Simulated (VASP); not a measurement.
Computed with PBE GGA, VASP's PBE PAW potentials (set 64) (plane waves; VASP 6.6.1).

VASP input:

KPOINTS:
```
Automatic mesh
0
Gamma
7 7 1
0 0 0
```

File POSCAR:
```
W(111) slab
1.0
  4.5073534944   0.0000000000   0.0000000000
 -2.2536762429   3.9034827133   0.0000000000
  0.0000000000   0.0000000000  24.3296157965
W
10
direct
  0.0000000000   0.0000000000   0.3298260000
  0.6666670000   0.3333330000   0.3676420000
  0.3333330000   0.6666670000   0.4054590000
  0.0000000000   0.0000000000   0.4432750000
  0.6666670000   0.3333330000   0.4810920000
  0.3333330000   0.6666670000   0.5189080000
  0.0000000000   0.0000000000   0.5567250000
  0.6666670000   0.3333330000   0.5945410000
  0.3333330000   0.6666670000   0.6323580000
  0.0000000000   0.0000000000   0.6701740000
```

### INCAR
```
ALGO=Normal
DIPOL=0.5 0.5 0.5
EDIFF=1E-5
EDIFFG=-0.03
ENCUT=400
GGA=PE
IBRION=2
IDIPOL=3
ISIF=2
ISMEAR=1
LASPH=.TRUE.
LCHARG=.FALSE.
LDIPOL=.TRUE.
LMAXMIX=6
LREAL=.FALSE.
LWAVE=.TRUE.
NELM=100
NELMIN=4
NSW=50
PREC=Normal
SIGMA=0.1
SYSTEM=W(111) slab
```

POTCAR, in this order: W_sv (PBE.64 set). Program: vasp_std.

Unless said otherwise, spin-orbit coupling is left out, though it shifts the bands of the heavy elements here.

Q: Estimate the energy per atom (σ→0), band gap (on the k-mesh).

A: 
```json
{
  "energy per atom (σ→0)": "-12.164 eV/atom",
  "band gap (on the k-mesh)": "none (metal, semimetal or under 0.01 eV)"
}
```

File OSZICAR:
```
...
       N       E                     dE             d eps       ncg     rms          rms(c)
DAV:   1    -0.121638240543E+03    0.52131E-02   -0.36363E-01  1488   0.542E+00    0.194E-01
DAV:   2    -0.121643994074E+03   -0.57535E-02   -0.65353E-02  1416   0.114E+00    0.127E-01
DAV:   3    -0.121644113312E+03   -0.11924E-03   -0.23489E-03  1728   0.304E-01    0.883E-02
DAV:   4    -0.121644079625E+03    0.33687E-04   -0.95269E-04  1736   0.203E-01    0.643E-02
DAV:   5    -0.121644045173E+03    0.34452E-04   -0.25981E-04  1712   0.131E-01    0.135E-02
DAV:   6    -0.121644044513E+03    0.65931E-06   -0.30292E-05  1184   0.358E-02
  13 F= -.12164404E+03 E0= -.12164333E+03  d E =-.589620E-03
```

The cell is a thin slab with vacuum, built from W (bcc): (111) face.
